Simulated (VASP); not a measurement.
Set up this calculation in VASP 6.6.1, as the native input.

```
Task                   : single point
Functional             : rev-vdW-DF2
Potentials or basis    : VASP PAW PBE potentials, release 64 (Hf_pv, Cl)
Cutoff                 : 400 eV
k mesh                 : 1 × 1 × 1
Occupations            : gaussian, width 0.01 eV
Spin                   : no spin polarisation
Further INCAR settings : ALGO = Normal; EDIFF = 1e-07; NBANDS = 27; ISYM = 0
```

The structure of HfCl4 lies in POSCAR:

```
HfCl4                                   
1.0
   14.0357389530      0.0000000000      0.0000000000
    0.0000000000     14.5357389530      0.0000000000
    0.0000000000      0.0000000000     15.0357389530
  Hf              Cl            
     1     4
Selective dynamics
Direct
     0.4999965332999992    0.5034335218999999    0.4999968914000021   F   F   F
     0.3593349287479645    0.4636941366532920    0.4305696253671746   T   T   T
     0.4774700592571756    0.5049893784211816    0.6519617921841260   T   T   T
     0.6162860538740020    0.3975099763478834    0.4644065745385188   T   T   T
     0.5469127571715132    0.6475697298373470    0.4530654256369273   T   T   T
```

One way to write it, as run:

INCAR

```
SYSTEM = HfCl4
PREC = Accurate
ENCUT = 400
EDIFF = 1E-7
ISMEAR = 0
SIGMA = 0.01
LREAL = .FALSE.
LASPH = .TRUE.
NELM = 60
ALGO = Normal
ISIF = 2
LWAVE = .FALSE.
LCHARG = .FALSE.
GGA = MK
LUSE_VDW = .TRUE.
AGGAC = 0.0
PARAM1 = 0.1234
PARAM2 = 0.711357
ZAB_VDW = -1.8867
NBANDS = 27
ISYM = 0
```

KPOINTS

```
Automatic mesh
0
G
  1 1 1
  0 0 0
```

Potentials or basis: VASP PAW PBE potentials, release 64 (Hf_pv, Cl).

The run is started by

```console
$ cat potpaw_PBE.64/Hf_pv/POTCAR potpaw_PBE.64/Cl/POTCAR > POTCAR
$ mpirun -np 4 vasp_gam > vasp.out
```

Results of the run:

| Item | Value |
| --- | --- |
| Largest force | 0.039 eV/Å |
| Gap between the frontier levels | 5.31 eV |

Caveat: the PAW data sets were made with another functional, which shifts forces and pressure a little; spin-orbit coupling is left out, which moves the levels of the heavy elements.

Wall time 10 min on 4 MPI ranks on Intel(R) Xeon(R) 6975P-C (Granite Rapids), with other jobs on the host, peak memory 1.5 GiB a rank.
